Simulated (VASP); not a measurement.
VASP runs on MgAu (space group Pm-3m) share one base input (PBEsol GGA, plane waves, VASP's PBE PAW potentials (set 64)) and change the settings named in each case.

### INCAR
```
! general
SYSTEM  = MgAu
PREC    = Accurate
ENCUT   = 300   ! plane-wave cut-off (eV)
LREAL   = F   ! projection in real space or not
LASPH   = T   ! aspherical one-centre terms

! electronic loop
EDIFF   = 1E-6   ! SCF stop (eV)
NELM    = 100   ! most electronic steps
ALGO    = Normal   ! blocked Davidson
LMAXMIX = 6   ! l cut-off of mixed one-centre charges

! smearing
ISMEAR  = 0   ! Gaussian
SIGMA   = 0.1   ! width (eV)

! functional
GGA     = PS   ! PBEsol

! ions
ISIF    = 2

! output
LWAVE   = F
LCHARG  = F
```

**KPOINTS**
```
Regular mesh
0
gamma
  7 7 7
```

File POSCAR:
```
MgAu
1
    3.2385130000     0.0000000000     0.0000000000
    0.0000000000     3.2385130000     0.0000000000
    0.0000000000     0.0000000000     3.2385130000
Mg Au
1 1
Direct
  0.5000000000   0.5000000000   0.5000000000
  0.0000000000   0.0000000000   0.0000000000
```

POTCAR, in this order: Mg Au (PBE.64 set). Program: vasp_std.

```csv
change,E(σ→0) (eV/atom),pressure (GPa),−TS (eV)
base run,-3.4456,0.72,-0.0038
"GGA removed, POTCAR Mg Au (LDA.64 set)",-3.8233,-2.97,-0.0038
"GGA_COMPAT = .FALSE., LNONCOLLINEAR = .TRUE., LSORBIT = .TRUE., MAGMOM = 0.0 0.0 0.0 0.0 0.0 0.0, program vasp_ncl",-3.5917,0.16,-0.0038
KPOINTS 1×1×1 Γ-centred mesh,-3.5843,-2.52,-0.1060
```
 Energies of different potentials or functionals have different zeros.  Unless said otherwise, spin-orbit coupling is left out, though it shifts the bands of the heavy elements here. At 300 eV the pressure can carry a Pulay error.

Left out are runs that ran out of time, are held back, or changed the cell or the kind of run, fixed moments of cells without a moment, rows past the twelfth, gaps on odd meshes, pressures of charged cells and columns that move by less than the noise.

The structure comes from a computed database's MgAu entry (Pm-3m); how it stands against other phases isn't given here. The cell was not relaxed at this level, its lattice was scaled by up to 2.5 %.
